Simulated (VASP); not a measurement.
Consider the following.

```
ZrB2
1.0
    1.60048    -2.74466     0.00000
    1.60048     2.74466     0.00000
    0.00000     0.00000     3.54693
Zr B
1 2
Cartesian
  3.20096   0.00000   3.54693
  1.60048   0.91489   1.77346
  1.60048  -0.91489   1.77346
```

Method: PBE GGA, VASP's PBE PAW potentials (set 64) (plane waves; VASP). Numerical set-up: 600 eV cut-off, 10×10×8 Γ-centred mesh, first-order Methfessel-Paxton smearing of 0.10 eV, potentials Zr_sv B.

Q: Give the stress tensor in GPa (positive for a compressed cell).

A: 
```
-5.27   0.00   0.00
 0.00  -0.41   0.00
 0.00   0.00  -1.05
```
The pressure is its mean diagonal, -2.25 GPa.

The compound is ZrB2 in the AlB2 type structure. This cell was strained or had an atom moved on purpose.
